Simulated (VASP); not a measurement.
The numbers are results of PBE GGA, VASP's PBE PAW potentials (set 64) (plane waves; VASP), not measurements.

Input for VASP

KPOINTS:
```
Automatic mesh
0
Gamma
8 8 3
0 0 0
```

**INCAR**
```
# general
SYSTEM  = Nd
PREC    = Accurate
ENCUT   = 300
LREAL   = .FALSE.   # projection in real space or not
LASPH   = .TRUE.   # aspherical one-centre terms

# electronic loop
EDIFF   = 1E-6   # SCF stop (eV)
NELM    = 100
ALGO    = Normal   # blocked Davidson
LMAXMIX = 6   # l cut-off of mixed one-centre charges

# smearing
ISMEAR  = -1   # Fermi-Dirac
SIGMA   = 0.1   # width (eV)

# functional
GGA     = PE   # PBE

# spin
ISPIN   = 2

# ions
ISIF    = 2   # forces and stress, cell fixed

# output
LWAVE   = .FALSE.
LCHARG  = .FALSE.
LORBIT  = 11   # lm-projected
```

### POSCAR
```
Nd
1
    3.7742540000     0.0000000000     0.0000000000
   -1.8871270000     3.2686000000     0.0000000000
    0.0000000000     0.0000000000    12.1050770000
Nd
4
Direct
  0.0000000000   0.0000000000   0.0000000000
  0.0000000000   0.0000000000   0.5000000000
  0.3333330000   0.6666670000   0.2500000000
  0.6666670000   0.3333330000   0.7500000000
```

POTCAR, in this order: Nd (PBE.64 set). Program: vasp_std. The INCAR's line for the spin-polarised start is left out here.

Output

File OUTCAR:
```
 ion  position               nearest neighbor table
   1  0.000  0.000  0.000-
   2  0.000  0.000  0.500-
   3  0.333  0.667  0.250-
   4  0.667  0.333  0.750-
  LATTYP: Found a hexagonal cell.
 ALAT       =     3.7742540000
 C/A-ratio  =     3.2072767228
 Subroutine PRICEL returns:
 Original cell was already a primitive cell.
 Subroutine GETGRP returns: Found 24 space group operations
The static configuration has the point symmetry D_3d.
 The point group associated with its full space group is D_6h.
The dynamic configuration has the point symmetry D_3d.
The overall configuration has the point symmetry D_3d.
 Subroutine INISYM returns: Found 24 space group operations
 Subroutine IBZKPT returns following result:
 Found     20 irreducible k-points:

 Following reciprocal coordinates:
            Coordinates               Weight
  0.000000  0.000000  0.000000      1.000000
  0.125000  0.000000  0.000000      6.000000
  0.250000  0.000000  0.000000      6.000000
  0.375000 -0.000000  0.000000      6.000000
  0.500000  0.000000  0.000000      3.000000
  0.125000  0.125000  0.000000      6.000000
  0.250000  0.125000  0.000000     12.000000
  0.375000  0.125000  0.000000     12.000000
  0.250000  0.250000  0.000000      6.000000
  0.375000  0.250000  0.000000      6.000000
  0.000000  0.000000  0.333333      2.000000
  0.125000  0.000000  0.333333     12.000000
  0.250000  0.000000  0.333333     12.000000
  0.375000 -0.000000  0.333333     12.000000
  0.500000  0.000000  0.333333      6.000000
  0.125000  0.125000  0.333333     12.000000
  0.250000  0.125000  0.333333     24.000000
  0.375000  0.125000  0.333333     24.000000
  0.250000  0.250000  0.333333     12.000000
...
```

### OSZICAR
```
...
DAV:  12    -0.514985726422E+02   -0.13123E+01   -0.55699E+00  6240   0.178E+01    0.652E+01
DAV:  13    -0.463982708558E+02    0.51003E+01   -0.27354E+00  5560   0.112E+01    0.655E+01
DAV:  14    -0.421576283919E+02    0.42406E+01   -0.11971E+00  5913   0.897E+00    0.645E+01
DAV:  15    -0.414392420831E+02    0.71839E+00   -0.27410E+02  5032   0.351E+01    0.862E+01
DAV:  16    -0.463752363188E+02   -0.49360E+01   -0.37611E+01  6233   0.391E+01    0.971E+01
DAV:  17    -0.469618194254E+02   -0.58658E+00   -0.40654E+00  6088   0.176E+01    0.967E+01
DAV:  18    -0.470758288087E+02   -0.11401E+00   -0.10034E+00  6225   0.572E+00    0.972E+01
DAV:  19    -0.484313255635E+02   -0.13555E+01   -0.26340E-01  6178   0.425E+00    0.976E+01
DAV:  20    -0.432351241814E+02    0.51962E+01   -0.62949E-01  5058   0.786E+00    0.938E+01
DAV:  21    -0.387289108650E+02    0.45062E+01   -0.11889E+00  5011   0.120E+01    0.886E+01
DAV:  22    -0.388878750029E+02   -0.15896E+00   -0.23350E-01  5976   0.277E+00    0.884E+01
DAV:  23    -0.384521418399E+02    0.43573E+00   -0.58446E-02  6122   0.139E+00    0.881E+01
DAV:  24    -0.352930305918E+02    0.31591E+01   -0.32998E-01  5080   0.665E+00    0.840E+01
DAV:  25    -0.393498665780E+02   -0.40568E+01   -0.46291E-01  5834   0.736E+00    0.896E+01
DAV:  26    -0.450185565387E+02   -0.56687E+01   -0.21966E+00  5426   0.115E+01    0.990E+01
DAV:  27    -0.431175302164E+02    0.19010E+01   -0.60681E-01  5857   0.710E+00    0.996E+01
DAV:  28    -0.431802610882E+02   -0.62731E-01   -0.73441E-02  5952   0.226E+00    0.996E+01
DAV:  29    -0.420151282137E+02    0.11651E+01   -0.87800E-02  5553   0.285E+00    0.100E+02
DAV:  30    -0.429252947183E+02   -0.91017E+00   -0.96916E-02  5601   0.259E+00    0.991E+01
DAV:  31    -0.375498483044E+02    0.53754E+01   -0.41705E-01  5496   0.673E+00    0.974E+01
DAV:  32    -0.337335659291E+02    0.38163E+01   -0.88046E-01  6160   0.551E+00    0.914E+01
DAV:  33    -0.341120036934E+02   -0.37844E+00   -0.92877E-02  5536   0.274E+00    0.910E+01
DAV:  34    -0.340741601953E+02    0.37843E-01   -0.16592E-02  5944   0.916E-01    0.909E+01
DAV:  35    -0.335315208507E+02    0.54264E+00   -0.14614E-02  5972   0.104E+00    0.902E+01
DAV:  36    -0.320560054261E+02    0.14755E+01   -0.45881E-01  5192   0.400E+00    0.910E+01
DAV:  37    -0.245351158020E+02    0.75209E+01   -0.59522E+00  5888   0.106E+01    0.711E+01
DAV:  38    -0.226060137411E+02    0.19291E+01   -0.20212E+01  5912   0.181E+01    0.331E+01
DAV:  39    -0.239890229729E+02   -0.13830E+01   -0.14603E+01  6012   0.160E+01    0.423E+01
DAV:  40    -0.261514286480E+02   -0.21624E+01   -0.92286E+00  6169   0.110E+01    0.521E+01
DAV:  41    -0.266582166237E+02   -0.50679E+00   -0.46761E+00  6046   0.741E+00    0.563E+01
DAV:  42    -0.270966292892E+02   -0.43841E+00   -0.34302E+00  5924   0.527E+00    0.609E+01
DAV:  43    -0.279912666973E+02   -0.89464E+00   -0.19247E+00  6147   0.446E+00    0.635E+01
DAV:  44    -0.299246517513E+02   -0.19334E+01   -0.12393E+00  5906   0.390E+00    0.666E+01
DAV:  45    -0.286419804763E+02    0.12827E+01   -0.50002E-01  5518   0.547E+00    0.659E+01
DAV:  46    -0.285800430203E+02    0.61937E-01   -0.17257E-01  6160   0.158E+00    0.659E+01
DAV:  47    -0.311118112766E+02   -0.25318E+01   -0.58524E-01  5496   0.612E+00    0.688E+01
DAV:  48    -0.312126664679E+02   -0.10086E+00   -0.20608E-01  6075   0.219E+00    0.690E+01
DAV:  49    -0.325315509469E+02   -0.13189E+01   -0.22632E-01  5906   0.218E+00    0.702E+01
DAV:  50    -0.319718088662E+02    0.55974E+00   -0.38151E-01  5665   0.598E+00    0.702E+01
DAV:  51    -0.303901198806E+02    0.15817E+01   -0.15294E-01  5842   0.266E+00    0.691E+01
DAV:  52    -0.284320315192E+02    0.19581E+01   -0.37482E-01  5194   0.662E+00    0.653E+01
DAV:  53    -0.272919426316E+02    0.11401E+01   -0.31741E-01  5880   0.329E+00    0.625E+01
DAV:  54    -0.263556125965E+02    0.93633E+00   -0.18224E-01  6088   0.316E+00    0.588E+01
DAV:  55    -0.262213249491E+02    0.13429E+00   -0.62561E-02  6152   0.163E+00    0.588E+01
DAV:  56    -0.223813934719E+02    0.38399E+01   -0.40365E+00  5672   0.962E+00    0.384E+01
DAV:  57    -0.227380066472E+02   -0.35661E+00   -0.63519E-01  5950   0.547E+00    0.372E+01
DAV:  58    -0.228708718184E+02   -0.13287E+00   -0.21109E-01  6217   0.215E+00    0.362E+01
DAV:  59    -0.227397464131E+02    0.13113E+00   -0.10062E-01  6155   0.135E+00    0.354E+01
DAV:  60    -0.229347360213E+02   -0.19499E+00   -0.23348E-01  5697   0.345E+00    0.398E+01
DAV:  61    -0.259397636443E+02   -0.30050E+01   -0.34931E+01  5400   0.299E+01    0.425E+01
DAV:  62    -0.266388327423E+02   -0.69907E+00   -0.96864E+00  6132   0.162E+01    0.436E+01
DAV:  63    -0.284398823474E+02   -0.18010E+01   -0.60538E+00  6224   0.835E+00    0.552E+01
DAV:  64    -0.280446129195E+02    0.39527E+00   -0.21304E+00  6066   0.609E+00    0.542E+01
DAV:  65    -0.270219833564E+02    0.10226E+01   -0.98670E-01  6096   0.509E+00    0.499E+01
DAV:  66    -0.325363460028E+02   -0.55144E+01   -0.83258E+00  5712   0.180E+01    0.652E+01
DAV:  67    -0.327613637802E+02   -0.22502E+00   -0.12889E+00  6193   0.827E+00    0.658E+01
DAV:  68    -0.324781242919E+02    0.28324E+00   -0.30700E-01  6163   0.328E+00    0.655E+01
DAV:  69    -0.331856417443E+02   -0.70752E+00   -0.25259E-01  6057   0.341E+00    0.651E+01
DAV:  70    -0.327575895491E+02    0.42805E+00   -0.10043E-01  6052   0.208E+00    0.652E+01
DAV:  71    -0.331424848394E+02   -0.38490E+00   -0.33308E-01  5617   0.516E+00    0.646E+01
DAV:  72    -0.328551285407E+02    0.28736E+00   -0.11695E-01  5788   0.253E+00    0.650E+01
DAV:  73    -0.329479198359E+02   -0.92791E-01   -0.63858E-01  5673   0.241E+00    0.659E+01
DAV:  74    -0.321356396993E+02    0.81228E+00   -0.82042E-01  5541   0.450E+00    0.656E+01
DAV:  75    -0.317187220337E+02    0.41692E+00   -0.32127E-01  5849   0.413E+00    0.646E+01
DAV:  76    -0.307513317636E+02    0.96739E+00   -0.20061E-01  5947   0.316E+00    0.626E+01
DAV:  77    -0.257520328986E+02    0.49993E+01   -0.56860E+00  5329   0.967E+00    0.387E+01
DAV:  78    -0.259916915561E+02   -0.23966E+00   -0.11735E+00  6010   0.614E+00    0.389E+01
DAV:  79    -0.260018811898E+02   -0.10190E-01   -0.31084E-01  6192   0.210E+00    0.380E+01
DAV:  80    -0.259927391065E+02    0.91421E-02   -0.14573E-01  6116   0.101E+00    0.377E+01
DAV:  81    -0.264783152764E+02   -0.48558E+00   -0.26631E+01  5336   0.186E+01    0.513E+01
DAV:  82    -0.261283221943E+02    0.34999E+00   -0.53334E+00  5999   0.135E+01    0.465E+01
DAV:  83    -0.257012321769E+02    0.42709E+00   -0.18927E+00  6033   0.493E+00    0.406E+01
DAV:  84    -0.257012205795E+02    0.11597E-04   -0.94128E-01  6136   0.264E+00    0.385E+01
DAV:  85    -0.253447079130E+02    0.35651E+00   -0.12780E+00  5721   0.367E+00    0.325E+01
DAV:  86    -0.252070971562E+02    0.13761E+00   -0.75621E-01  6032   0.295E+00    0.275E+01
DAV:  87    -0.252445838490E+02   -0.37487E-01   -0.57876E-01  5994   0.212E+00    0.259E+01
DAV:  88    -0.252189618488E+02    0.25622E-01   -0.65862E-01  5888   0.237E+00    0.226E+01
DAV:  89    -0.253060926867E+02   -0.87131E-01   -0.39264E-01  5948   0.154E+00    0.220E+01
DAV:  90    -0.252803168964E+02    0.25776E-01   -0.36109E-01  5809   0.153E+00    0.197E+01
DAV:  91    -0.250384885733E+02    0.24183E+00   -0.14916E+00  5648   0.640E+00    0.233E+01
DAV:  92    -0.252822580781E+02   -0.24377E+00   -0.63292E-01  6092   0.332E+00    0.277E+01
DAV:  93    -0.254008295230E+02   -0.11857E+00   -0.39701E-01  6240   0.170E+00    0.299E+01
DAV:  94    -0.252894761099E+02    0.11135E+00   -0.30066E-01  5656   0.233E+00    0.275E+01
DAV:  95    -0.249604885813E+02    0.32899E+00   -0.95626E-01  5536   0.378E+00    0.177E+01
DAV:  96    -0.259228096419E+02   -0.96232E+00   -0.25860E+01  5304   0.213E+01    0.436E+01
DAV:  97    -0.251440179413E+02    0.77879E+00   -0.47428E+00  5776   0.145E+01    0.364E+01
DAV:  98    -0.250405449480E+02    0.10347E+00   -0.22309E+00  6160   0.510E+00    0.296E+01
DAV:  99    -0.251173263474E+02   -0.76781E-01   -0.11545E+00  6162   0.295E+00    0.273E+01
DAV: 100    -0.252454636141E+02   -0.12814E+00   -0.75157E-01  6200   0.184E+00
   1 F= -.25245464E+02 E0= -.24924833E+02  d E =-.641261E+00  mag=    14.0677
```

OUTCAR:
```
------------------------ aborting loop EDIFF was not reached (unconverged)  ----------------------------
  FORCE on cell =-STRESS in cart. coord.  units (eV):
  Direction    XX          YY          ZZ          XY          YZ          ZX
  --------------------------------------------------------------------------------------
  Total       41.7600229     41.7600268     14.9713432      0.0000000      0.0000000     -0.0000000
  in kB      448.0338770    448.0339197    160.6241682      0.0000000      0.0000000     -0.0000000
  external PRESSURE =     352.2306550 kB  Pullay stress =       0.0000000 kB
  volume of cell :      149.33
      direct lattice vectors                 reciprocal lattice vectors
     3.774254000  0.000000000  0.000000000     0.264953021  0.152970691  0.000000000
    -1.887127000  3.268600000  0.000000000     0.000000000  0.305941382  0.000000000
     0.000000000  0.000000000 12.105077000     0.000000000  0.000000000  0.082609966
 POSITION                                       TOTAL-FORCE (eV/Angst)
 -----------------------------------------------------------------------------------
      0.00000      0.00000      0.00000        -0.000000      0.000000      0.000000
      0.00000      0.00000      6.05254        -0.000000      0.000000      0.000000
     -0.00000      2.17907      3.02627         0.000000      0.000000      0.000000
      1.88713      1.08953      9.07881        -0.000000     -0.000000      0.000000
 -----------------------------------------------------------------------------------
    total drift:                                0.000000     -0.000000      0.000000
  FREE ENERGIE OF THE ION-ELECTRON SYSTEM (eV)
  ---------------------------------------------------
  free  energy   TOTEN  =       -25.2454636141 eV

  energy  without entropy=      -24.6042023494  energy(sigma->0) =      -24.92483298

 total charge

# of ion       s       p       d       f       tot
--------------------------------------------------
    1        2.013   5.367   0.534   4.305  12.219
    2        2.013   5.367   0.534   4.305  12.219
    3        2.015   5.385   0.508   2.099  10.007
    4        2.015   5.385   0.508   2.099  10.007
--------------------------------------------------
tot          8.057  21.503   2.084  12.807  44.451

 magnetization (x)

# of ion       s       p       d       f       tot
--------------------------------------------------
    1       -0.011  -0.091   0.063   4.271   4.232
    2       -0.011  -0.091   0.063   4.271   4.232
    3       -0.013  -0.089   0.075   2.075   2.048
    4       -0.013  -0.089   0.075   2.075   2.048
--------------------------------------------------
tot         -0.048  -0.360   0.276  12.693  12.560
```
(Selected blocks of OUTCAR.)

stdout:
```
...
 -----------------------------------------------------------------------------
|                                                                             |
|           W    W    AA    RRRRR   N    N  II  N    N   GGGG   !!!           |
|           W    W   A  A   R    R  NN   N  II  NN   N  G    G  !!!           |
|           W    W  A    A  R    R  N N  N  II  N N  N  G       !!!           |
|           W WW W  AAAAAA  RRRRR   N  N N  II  N  N N  G  GGG   !            |
|           WW  WW  A    A  R   R   N   NN  II  N   NN  G    G                |
|           W    W  A    A  R    R  N    N  II  N    N   GGGG   !!!           |
|                                                                             |
|     The electronic self-consistency was not achieved in the given           |
|     number of steps (NELM). The forces and other quantities evaluated       |
|     might not be reliable so examine the results carefully. If you find     |
|     spurious results, we suggest increasing NELM, if you were close to      |
|     convergence or switching to a different ALGO or adjusting the           |
|     density mixing parameters otherwise.                                    |
|                                                                             |
 -----------------------------------------------------------------------------

 -----------------------------------------------------------------------------
|                                                                             |
|           W    W    AA    RRRRR   N    N  II  N    N   GGGG   !!!           |
|           W    W   A  A   R    R  NN   N  II  NN   N  G    G  !!!           |
|           W    W  A    A  R    R  N N  N  II  N N  N  G       !!!           |
|           W WW W  AAAAAA  RRRRR   N  N N  II  N  N N  G  GGG   !            |
|           WW  WW  A    A  R   R   N   NN  II  N   NN  G    G                |
|           W    W  A    A  R    R  N    N  II  N    N   GGGG   !!!           |
|                                                                             |
|     Your highest band is occupied at some k-points! Unless you are          |
|     performing a calculation for an insulator or semiconductor, without     |
|     unoccupied bands, you have included TOO FEW BANDS!! Please increase     |
|     the parameter NBANDS in file INCAR to ensure that the highest band      |
|     is unoccupied at all k-points. It is always recommended to include      |
|     a few unoccupied bands to accelerate the convergence of                 |
|     molecular-dynamics runs (even for insulators or semiconductors),        |
|     since the presence of unoccupied bands improves wavefunction            |
|     prediction and helps to suppress 'band-crossings'.                      |
|                                                                             |
 -----------------------------------------------------------------------------

   1 F= -.25245464E+02 E0= -.24924833E+02  d E =-.641261E+00  mag=    14.0677
```

The run did not converge; its last values are not results.

At this cut-off the stress carries a Pulay error, which pulls relaxed volumes low.  The run has a spin-polarised start.

The structure comes from a computed database's Nd entry; how it stands against other phases isn't given here. The cell was not relaxed at this level. The run is one of a series of settings (SIGMA = 0.1, KPOINTS 8×8×3 Γ-centred mesh against the base run), some of them coarse on purpose. VASP warned that the highest band is occupied, so more bands are needed.
